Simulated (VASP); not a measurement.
**A VASP 6.6.1 single-point calculation on LaP**

INCAR

```
NBANDS = 15
ISMEAR = -1
SIGMA = 0.02
ENCUT = 520
LWAVE = .FALSE.
LASPH = .TRUE.
ISPIN = 2
LCHARG = .FALSE.
EDIFF = 1E-7
LREAL = .FALSE.
ISIF = 2
MAGMOM = 1 1
IBRION = -1
GGA = PE
PREC = Accurate
NSW = 0
NELM = 120
```

KPOINTS

```
KPOINTS created by Atomic Simulation Environment
0
Gamma
6 6 6
0 0 0
```

POSCAR

```
La P
 1.0000000000000000
    -0.1650037896000000    3.2508974642999999    3.2508974642999999
     3.2508974642999999   -0.1650037896000000    3.2508974642999999
     3.2508974642999999    3.2508974642999999   -0.1650037896000000
 La  P
   1   1
Cartesian
 -0.0341536157790361 -0.0341536157790361 -0.0341536157790361
  1.6183514005290356  1.6183514005290354  1.6183514005290354
```

The recommended PBE PAW datasets give the neutral cell 16 valence electrons.

Command

```
mpirun -np 1 vasp_std
```

OSZICAR

```
N       E                     dE             d eps       ncg     rms          rms(c)
DAV:   1     0.140439708978E+03    0.14044E+03   -0.54008E+03  1928   0.120E+03
DAV:   2     0.429544295988E+01   -0.13614E+03   -0.12472E+03  2446   0.189E+02
DAV:   3    -0.123243835614E+02   -0.16620E+02   -0.16187E+02  2785   0.107E+02
DAV:   4    -0.130400919360E+02   -0.71571E+00   -0.71282E+00  3656   0.175E+01
DAV:   5    -0.130621067167E+02   -0.22015E-01   -0.22008E-01  2593   0.289E+00    0.593E+00
DAV:   6    -0.125271009266E+02    0.53501E+00   -0.32285E+00  3040   0.740E+00    0.335E+00
DAV:   7    -0.124921968355E+02    0.34904E-01   -0.33495E-01  3129   0.327E+00    0.207E+00
DAV:   8    -0.125020792659E+02   -0.98824E-02   -0.66228E-02  3060   0.229E+00    0.127E+00
DAV:   9    -0.125059616635E+02   -0.38824E-02   -0.16371E-02  3360   0.115E+00    0.333E-01
DAV:  10    -0.125077822144E+02   -0.18206E-02   -0.35681E-03  2911   0.575E-01    0.211E-01
DAV:  11    -0.125085343715E+02   -0.75216E-03   -0.14378E-03  3006   0.417E-01    0.127E-01
DAV:  12    -0.125085544220E+02   -0.20051E-04   -0.48589E-04  3463   0.250E-01    0.633E-02
DAV:  13    -0.125086321342E+02   -0.77712E-04   -0.29579E-04  2744   0.174E-01    0.313E-02
DAV:  14    -0.125086336339E+02   -0.14997E-05   -0.57624E-05  3092   0.868E-02    0.916E-03
DAV:  15    -0.125086366007E+02   -0.29667E-05   -0.20318E-05  3455   0.346E-02    0.491E-03
DAV:  16    -0.125086381162E+02   -0.15156E-05   -0.27902E-06  2565   0.121E-02    0.347E-03
DAV:  17    -0.125086382449E+02   -0.12865E-06   -0.93319E-07  3003   0.876E-03    0.106E-03
DAV:  18    -0.125086382835E+02   -0.38564E-07   -0.93398E-08  2351   0.307E-03
   1 F= -.12508638E+02 E0= -.12508638E+02  d E =-.289237E-10  mag=     0.0000
```

It converged. Results: pressure -1.1 GPa; magnetic moment of the cell 0.00 μB.

On sound settings PBE gives a gap of 1.55 eV on its mesh and a pressure of -1.1 GPa for the intended cell.

The run took about 82 s on one core of a shared host (Intel Xeon Platinum 8488C) and held 0.27 GiB at most.
